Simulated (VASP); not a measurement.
# La3Al4Si8 (a cell with a defect) in VASP: a series of runs

One crystal, La3Al4Si8 (a cell with a defect), is run at these levels: PBE; tasks: single point.

Everything below comes from runs of VASP 6.6.1. Logs are shortened: lines on timing, memory, paths and dates and some standing lists are left out, and cuts for length are marked.

### 1 Starting point

The cell holds a defect, 15 atoms: a = 7.399 Å, b = 4.316 Å, c = 11.647 Å, α = 90.21°, β = 89.84°, γ = 90.13°.

The cell was built by a generator and needn't be a form met in nature.

### 2 Single point, PBE

File INCAR:

```
SYSTEM = La3Al4Si8
PREC = Accurate ; ENCUT = 520
EDIFF = 1E-6 ; ISMEAR = -1
SIGMA = 0.1 ; LREAL = Auto
LASPH = .True. ; NELM = 100
ALGO = Fast ; ISIF = 2
LWAVE = .False. ; LCHARG = .False.
GGA = PE ; NBANDS = 52
```

File KPOINTS:

```
regular mesh
0
Gamma
  2 4 2
  0 0 0
```

File POSCAR:

```
La3Al4Si8
1.0
    6.4118800000      3.6922280000      0.0101930000
   -2.1619850000      3.7349960000     -0.0077080000
    0.0243960000     -0.0101750000     11.6468540000
La Si Al
3 8 4
Direct
    0.4980638644      0.4305661843      0.2029800527
    0.0065846183      0.0127945769      0.7979956221
    0.4875856551      0.4837425858      0.8070792102
    0.1734130545      0.5264523031      0.9828778050
    0.6716666879      0.0203695131      0.9693957450
    0.3396202996      0.0075362517      0.0009286920
    0.8092800908      0.5316069329      0.0135016404
    0.1746795156      0.4666239661      0.3443975712
    0.6558966198      0.9927411761      0.3555957252
    0.3499120296      0.9389329111      0.6358388833
    0.8527210062      0.4926202363      0.6405884655
    0.1526913117      0.5335357223      0.5650049456
    0.6971749172      0.9720372553      0.5736619656
    0.2844013300      0.9769046532      0.3939583237
    0.8111370945      0.4723074137      0.4130115845
```

Potentials or basis: VASP PAW PBE potentials, release 64 (La, Si, Al).

Run with:

```bash
$ cat potpaw_PBE.64/La/POTCAR potpaw_PBE.64/Si/POTCAR potpaw_PBE.64/Al/POTCAR > POTCAR
$ mpirun -np 1 vasp_std > vasp.out
```

OUTCAR:

```text
SYSTEM = La3Al4Si8
   PREC = Accurate
   ENCUT = 520
   EDIFF = 1E-6
   ISMEAR = -1
   LREAL = Auto
   LASPH = .True.
   NELM = 100
   ISIF = 2
   GGA = PE

 ion  position               nearest neighbor table
   1  0.498  0.431  0.203-   9 2.85   8 2.91   6 3.20   7 3.22   9 3.22  14 3.36  15 3.38
   2  0.007  0.013  0.798-  11 3.00  11 3.11  10 3.18   5 3.18   4 3.26   4 3.32  13 3.48
   3  0.488  0.484  0.807-  10 2.99   5 3.08   4 3.10  10 3.24   6 3.24   5 3.28  11 3.32   6 3.37
                             7 3.39
   4  0.173  0.526  0.983-   6 2.42   6 2.57   7 2.72   3 3.10   2 3.26   2 3.32
   5  0.672  0.020  0.969-   7 2.40   7 2.48   6 2.48   3 3.08   2 3.18   3 3.28
   6  0.340  0.008  0.001-   4 2.42   5 2.48   4 2.57   1 3.20   3 3.24   3 3.37
   7  0.809  0.532  0.014-   5 2.40   5 2.48   4 2.72   1 3.22   3 3.39
   8  0.175  0.467  0.344-  14 2.34  14 2.41  12 2.59  15 2.80   1 2.91
   9  0.656  0.993  0.356-  15 2.46  13 2.56  15 2.61  14 2.78   1 2.85   1 3.22
  10  0.350  0.939  0.636-  12 2.42  13 2.67  14 2.87   3 2.99  12 3.07   2 3.18   3 3.24
  11  0.853  0.493  0.641-  12 2.39  13 2.50  13 2.64  15 2.67   2 3.00   2 3.11   3 3.32
  12  0.153  0.534  0.565-  11 2.39  10 2.42   8 2.59  14 2.93  10 3.07  15 3.10  14 3.26
  13  0.697  0.972  0.574-  11 2.50   9 2.56  11 2.64  10 2.67  15 2.97  15 2.98   2 3.48
  14  0.284  0.977  0.394-   8 2.34   8 2.41   9 2.78  10 2.87  12 2.93  12 3.26   1 3.36
  15  0.811  0.472  0.413-   9 2.46   9 2.61  11 2.67   8 2.80  13 2.97  13 2.98  12 3.10   1 3.38

  LATTYP: Found a triclinic cell.
 ALAT       =     7.3989767290
 B/A-ratio  =     1.1565351312
 C/A-ratio  =     1.5741209118
 COS(alpha) =     0.0005724295
 COS(beta)  =     0.0027568567
 COS(gamma) =     0.8635142987

  Lattice vectors:

 A1 = (   6.4118800000,   3.6922280000,   0.0101930000)
 A2 = (   4.2498950000,   7.4272240000,   0.0024850000)
 A3 = (   0.0243960000,  -0.0101750000,  11.6468540000)

Analysis of symmetry for initial positions (statically):
=====================================================================
 Subroutine PRICEL returns:
 Original cell was already a primitive cell.

 Routine SETGRP: Setting up the symmetry group for a
 triclinic supercell.

 Subroutine GETGRP returns: Found  1 space group operations
 (whereof  1 operations were pure point group operations)
 out of a pool of  2 trial point group operations.

The static configuration has the point symmetry C_1 .

Analysis of symmetry for dynamics (positions and initial velocities):
=====================================================================
 Subroutine PRICEL returns:
 Original cell was already a primitive cell.

 Routine SETGRP: Setting up the symmetry group for a
 triclinic supercell.

 Subroutine GETGRP returns: Found  1 space group operations
 (whereof  1 operations were pure point group operations)
 out of a pool of  2 trial point group operations.

The dynamic configuration has the point symmetry C_1 .

 Subroutine INISYM returns: Found  1 space group operations
 (whereof  1 operations are pure point group operations),
 and found     1 'primitive' translations

----------------------------------------------------------------------------------------

                                     Primitive cell

  volume of cell :     371.8925

  direct lattice vectors                    reciprocal lattice vectors
     6.411880000  3.692228000  0.010193000     0.116971642  0.067708105 -0.000185862
    -2.161985000  3.734996000 -0.007708000    -0.115632732  0.200805299  0.000417638
     0.024396000 -0.010175000 11.646854000    -0.000178897  0.000073639  0.085860535

  length of vectors
     7.398976729  4.315603512 11.646883995     0.135154678  0.231719380  0.085860753

  position of ions in fractional coordinates (direct lattice)
     0.498063864  0.430566184  0.202980053
     0.006584618  0.012794577  0.797995622
     0.487585655  0.483742586  0.807079210
     0.173413055  0.526452303  0.982877805
     0.671666688  0.020369513  0.969395745
     0.339620300  0.007536252  0.000928692
     0.809280091  0.531606933  0.013501640
     0.174679516  0.466623966  0.344397571
     0.655896620  0.992741176  0.355595725
     0.349912030  0.938932911  0.635838883
[... 40 lines left out ...]
     0.067577339  0.057929845  0.042930376

  Shift w.r.t. Gamma in fractional coordinates (k-lattice)
     0.000000000  0.000000000  0.000000000

 Subroutine IBZKPT returns following result:
 ===========================================

 Found     12 irreducible k-points:

 Following reciprocal coordinates:
            Coordinates               Weight
  0.000000  0.000000  0.000000      1.000000
  0.500000 -0.000000 -0.000000      1.000000
 -0.000000  0.250000  0.000000      2.000000
  0.500000  0.250000  0.000000      2.000000
 -0.000000  0.500000  0.000000      1.000000
  0.500000  0.500000  0.000000      1.000000
  0.000000  0.000000  0.500000      1.000000
  0.500000 -0.000000  0.500000      1.000000
  0.000000  0.250000  0.500000      2.000000
  0.500000  0.250000  0.500000      2.000000
  0.000000  0.500000  0.500000      1.000000
  0.500000  0.500000  0.500000      1.000000
   k-points           NKPTS =     12   k-points in BZ     NKDIM =     12   number of bands    NBANDS=     52
   number of dos      NEDOS =    301   number of ions     NIONS =     15
   total plane-waves  NPLWV = 161280
   dimension x,y,z NGX =    56 NGY =   32 NGZ =   90
   dimension x,y,z NGXF=   112 NGYF=   64 NGZF=  180
   ions per type =               3   8   4
   NGX,Y,Z   is equivalent  to a cutoff of  12.58, 12.33, 12.85 a.u.
   NGXF,Y,Z  is equivalent  to a cutoff of  25.17, 24.65, 25.69 a.u.
 SYSTEM =  La3Al4Si8
   PREC   = accura    normal or accurate (medium, high low for compatibility)
   ISTART =      0    job   : 0-new  1-cont  2-samecut
   ICHARG =      2    charge: 1-file 2-atom 10-const
   ISPIN  =      1    spin polarized calculation?
   LNONCOLLINEAR =      F non collinear calculations
   LSORBIT =      F    spin-orbit coupling
   LASPH  =      T    aspherical Exc in radial PAW
   ENCUT  =  520.0 eV  38.22 Ry    6.18 a.u.  13.76  8.02 21.66*2*pi/ulx,y,z
   NELM   =    100;   NELMIN=  2; NELMDL= -5     # of ELM steps
   EDIFF  = 0.1E-05   stopping-criterion for ELM
   LREAL  =      T    real-space projection
   EDIFFG = 0.1E-04   stopping-criterion for IOM
   NSW    =      0    number of steps for IOM
   IBRION =     -1    ionic relax: 0-MD 1-quasi-New 2-CG
   NFREE  =      0    steps in history (QN), initial steepest desc. (CG)
   ISIF   =      2    stress and relaxation
   ISYM   =      2    0-nonsym 1-usesym 2-fastsym
   POTIM  = 0.5000    time-step for ionic-motion
   TEBEG  =    0.0;   TEEND  =   0.0 temperature during run
   PSTRESS=    0.0 pullay stress
   NELECT =      77.0000    total number of electrons
   NUPDOWN=      -1.0000    fix difference up-down
   EMIN   =  10.00;   EMAX   =-10.00  energy-range for DOS
   EFERMI =   0.00;   METHOD = LEGACY
   ISMEAR =    -1;   SIGMA  =   0.10  broadening in eV -4-tet -1-fermi 0-gaus
   EFERMI_NEDOS =   21; number of points for ismear=-14 and -15
   IALGO  =     68    algorithm
   IMIX   =      4    mixing-type and parameters
     AMIX     =   0.40;   BMIX     =  1.00
     AMIX_MAG =   1.60;   BMIX_MAG =  1.00
  volume/ion in A,a.u.               =      24.79       167.31
  Fermi-wavevector in a.u.,A,eV,Ry     =   0.968499  1.830198 12.762139  0.937991
  Thomas-Fermi vector in A             =   2.098474
   LORBIT       =      0    0 simple, 1 ext, 2 COOP (PROOUT), +10 PAW based schemes
   GGA     = PE    functional components
   LHFCALC =     F    Hartree Fock is set to
   AEXX    =    0.0000 exact exchange contribution
   IVDW    =     0    specifies the selected vdW correction
   LEPSILON=     F    determine dielectric tensor
   LRPA    =     F    only Hartree local field effects (RPA)
 non-spin polarized calculation
 RMM-DIIS sequential band-by-band and
  energy-cutoff  :      520.00
  volume of cell :      371.89
 maximum number of plane-waves:     10042
 NGX is ok and might be reduce to    56
   NGX = 27   NGY = 17   NGZ = 43

 number of electron      76.9999999 magnetization

 Free energy of the ion-electron system (eV)
  ---------------------------------------------------
  ext. energy  EPLUGINS =         0.00000000
  ---------------------------------------------------
  free energy    TOTEN  =       -75.48630647 eV

  energy without entropy =      -75.29209980  energy(sigma->0) =      -75.38920314

 E-fermi :   5.8994     XC(G=0):  -9.1706

 val. band max:        5.8879596367   @ k =   0.5000  -0.0000  -0.0000
 cond. band min:       5.9000704943   @ k =   0.0000   0.0000   0.0000
 fundamental gap:      0.0121108576
 Fermi energy:         5.8994180201

 k-point     1 :       0.0000    0.0000    0.0000
  band No.  band energies     occupation
      1     -26.8967      2.00000
      2     -26.7753      2.00000
      3     -26.7265      2.00000
      4     -10.8203      2.00000
      5     -10.7825      2.00000
      6     -10.6990      2.00000
[... 625 lines left out ...]
     49       7.8306      0.00000
     50       7.8503      0.00000
 [bands above 50 left out]

------------------------ aborting loop because EDIFF is reached ----------------------------------------

  FORCE on cell =-STRESS in cart. coord.  units (eV):
  Direction    XX          YY          ZZ          XY          YZ          ZX
  --------------------------------------------------------------------------------------
  -------------------------------------------------------------------------------------
  Total       -9.2133176     -5.9090452     -4.6341535     -3.1780427     -1.9006835      1.4626362
  in kB      -39.6925701    -25.4571918    -19.9647371    -13.6915590     -8.1884740      6.3012903
  external PRESSURE =     -28.3714997 kB  Pullay stress =       0.0000000 kB

 VOLUME and BASIS-vectors are now :
 -----------------------------------------------------------------------------
  energy-cutoff  :      520.00
  volume of cell :      371.89
      direct lattice vectors                 reciprocal lattice vectors
     6.411880000  3.692228000  0.010193000     0.116971642  0.067708105 -0.000185862
    -2.161985000  3.734996000 -0.007708000    -0.115632732  0.200805299  0.000417638
     0.024396000 -0.010175000 11.646854000    -0.000178897  0.000073639  0.085860535

 POSITION                                       TOTAL-FORCE (eV/Angst)
 -----------------------------------------------------------------------------------
      2.26760      3.44506      2.36584        -0.407012      1.027304     -1.362740
      0.03403      0.06398      9.29411         0.275263     -0.080667      0.317775
      2.10019      3.59884      9.40118         0.430274      0.195877     -0.742695
     -0.00230      2.59658     11.44514        -0.153471     -0.605852      0.042782
      4.28626      2.54616     11.29710        -0.231315     -0.164416      0.077238
      2.16133      1.28209      0.01422        -0.148459      0.041757      0.441155
      4.04001      4.97346      0.16140         0.753600      0.100095      0.182833
      0.11959      2.38429      4.00933        -2.107500     -0.593181      0.329718
      2.06791      6.12599      4.14060         0.499176     -1.047470      0.531501
      0.22915      4.79240      7.40185        -0.622284      1.219974     -0.332445
      4.41813      4.98186      7.46574        -0.810918     -0.741151     -0.191256
     -0.16067      2.55078      6.57797         1.329102     -0.352870     -0.326216
      2.38267      6.19885      6.68097        -0.694881     -0.139850      0.192676
     -0.27889      4.69480      4.58374         1.335685      0.281333      0.993098
      4.18987      4.75477      4.81491         0.552740      0.859116     -0.153423
 -----------------------------------------------------------------------------------
    total drift:                               -0.004493     -0.010553      0.003905

  FREE ENERGIE OF THE ION-ELECTRON SYSTEM (eV)
  ---------------------------------------------------
  free  energy   TOTEN  =       -75.4863064721 eV

  energy  without entropy=      -75.2920998005  energy(sigma->0) =      -75.38920314
```

It took 20 min on 1 thread of Intel Xeon Platinum 8488C (Sapphire Rapids), shared host; peak memory 0.47 GiB.

What came out:

| Property | Result |
| --- | --- |
| Free energy | -75.4863 eV |
| Pressure | -2.8 GPa |
| Largest force | 2.214 eV/Å |
| Band gap on the k mesh | none (metal or under the smearing width) |

Forces in eV/Å, atoms in the order of the input:
```
La  -0.407  1.027 -1.363
La   0.275 -0.081  0.318
La   0.430  0.196 -0.743
Si  -0.153 -0.606  0.043
Si  -0.231 -0.164  0.077
Si  -0.148  0.042  0.441
Si   0.754  0.100  0.183
Si  -2.107 -0.593  0.330
Si   0.499 -1.047  0.532
Si  -0.622  1.220 -0.332
Si  -0.811 -0.741 -0.191
Al   1.329 -0.353 -0.326
Al  -0.695 -0.140  0.193
Al   1.336  0.281  0.993
Al   0.553  0.859 -0.153
```

Stress tensor (GPa, compression positive):
```
-3.97 -1.37  0.63
-1.37 -2.55 -0.82
 0.63 -0.82 -2.00
```

Caveat: the k mesh is coarse (spacing up to 0.42 Å⁻¹), so the values aren't converged. The run has no spin-orbit coupling, so splittings on La are missing.

(Continued in part 2 of 2.)
